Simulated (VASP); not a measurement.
Consider the following.

```
CELL_PARAMETERS angstrom
      7.65394     0.00000     0.00000
      0.00000     4.68378     0.00000
      0.00000     0.00000    27.47526
ATOMIC_POSITIONS crystal
  Ag 0.00000 0.00000 0.67224
  Ag 0.50000 0.50000 0.62303
  Ag 0.00000 0.50000 0.52461
  Ag 0.50000 0.00000 0.47539
  Ag 0.00000 0.00000 0.37697
  Ag 0.50000 0.50000 0.32776
  I  0.37500 0.00000 0.67224
  I  0.87500 0.50000 0.62303
  I  0.37500 0.50000 0.52461
  I  0.87500 0.00000 0.47539
  I  0.37500 0.00000 0.37697
  I  0.87500 0.50000 0.32776
```

Level of theory: PBE GGA, VASP's PBE PAW potentials (set 64) (plane waves; VASP). Run with PREC = Normal, EDIFF = 1E-5, 400 eV cut-off, 3×4×1 Γ-centred mesh, Gaussian smearing of 0.050 eV, potentials Ag I.

Q: The ions are relaxed. What does this cell relax into?

A: 
```
CELL_PARAMETERS angstrom
      7.65394     0.00000     0.00000
      0.00000     4.68378     0.00000
      0.00000     0.00000    27.47526
ATOMIC_POSITIONS crystal
  Ag 0.04846 0.00000 0.64383
  Ag 0.46868 0.50000 0.62513
  Ag 0.99420 0.50000 0.52468
  Ag 0.49420 0.00000 0.47532
  Ag 0.96868 0.00000 0.37487
  Ag 0.54846 0.50000 0.35617
  I  0.38435 0.00000 0.67759
  I  0.86088 0.50000 0.62234
  I  0.36842 0.50000 0.52487
  I  0.86842 0.00000 0.47513
  I  0.36088 0.00000 0.37766
  I  0.88435 0.50000 0.32241
```

Q: How much energy does the relaxation gain?

A: The energy (σ→0) changes by -42.8 meV/atom, in 18 ionic steps.

| step | E(σ→0) (eV) | max force (eV/Å) | pressure (GPa) | volume (Å³) |
|---|---|---|---|---|
| 1 | -27.8962 | 0.601 | -0.24 | 984.97 |
| 2 | -27.9487 | 0.549 | -0.23 | 984.97 |
| 3 | -28.0632 | 0.389 | -0.16 | 984.97 |
| 4 | -28.0886 | 0.759 | 0.04 | 984.97 |
| 5 | -28.1122 | 0.440 | -0.06 | 984.97 |
| 6 | -28.1808 | 0.245 | -0.08 | 984.97 |
| 7 | -28.2509 | 0.299 | -0.12 | 984.97 |
| 8 | -28.3139 | 0.231 | -0.14 | 984.97 |
| 9 | -28.3679 | 0.255 | -0.20 | 984.97 |
| 10 | -28.3924 | 0.088 | -0.19 | 984.97 |
| 11 | -28.3925 | 0.091 | -0.19 | 984.97 |
| 12 | -28.3974 | 0.066 | -0.16 | 984.97 |
| 13 | -28.3997 | 0.100 | -0.12 | 984.97 |
| 14 | -28.4023 | 0.078 | -0.12 | 984.97 |
| 15 | -28.4065 | 0.051 | -0.10 | 984.97 |
| 16 | -28.4067 | 0.057 | -0.09 | 984.97 |
| 17 | -28.4086 | 0.040 | -0.08 | 984.97 |
| 18 | -28.4103 | 0.028 | -0.05 | 984.97 |

The cell is a thin slab with vacuum, built from AgI (wurtzite): (100) face.
